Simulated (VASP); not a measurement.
Consider the following.

```yaml
crystal:
  lattice:
    - [4.50434, 0.00000, 0.00000]
    - [0.00000, 6.37011, 0.00000]
    - [0.00000, 0.00000, 28.63195]
  atoms:
    - { symbol: Sn, position: [0.00000, 0.00000, 0.30662] }
    - { symbol: Sn, position: [0.50000, 0.50000, 0.36724] }
    - { symbol: Sn, position: [0.00000, 0.00000, 0.46881] }
    - { symbol: Sn, position: [0.50000, 0.50000, 0.53119] }
    - { symbol: Sn, position: [0.00000, 0.00000, 0.63276] }
    - { symbol: Sn, position: [0.50000, 0.50000, 0.69338] }
    - { symbol: Te, position: [0.50000, 0.00000, 0.37611] }
    - { symbol: Te, position: [0.00000, 0.50000, 0.29787] }
    - { symbol: Te, position: [0.50000, 0.00000, 0.53948] }
    - { symbol: Te, position: [0.00000, 0.50000, 0.46052] }
    - { symbol: Te, position: [0.50000, 0.00000, 0.70213] }
    - { symbol: Te, position: [0.00000, 0.50000, 0.62389] }
```

All values below come from r2SCAN meta-GGA, VASP's PBE PAW potentials (set 64) (plane waves; VASP). Numerical set-up: PREC = Normal, 400 eV cut-off, 5×3×1 Γ-centred mesh, Gaussian smearing of 0.050 eV, potentials Sn_d Te.

Question: Predict the energy per atom (σ→0).

Answer: 
| Property | Result |
|---|---|
| energy per atom (σ→0) | -25.287 eV/atom |

The cell is a thin slab with vacuum, built from SnTe (rock salt, which distorts at low temperature): (110) face.
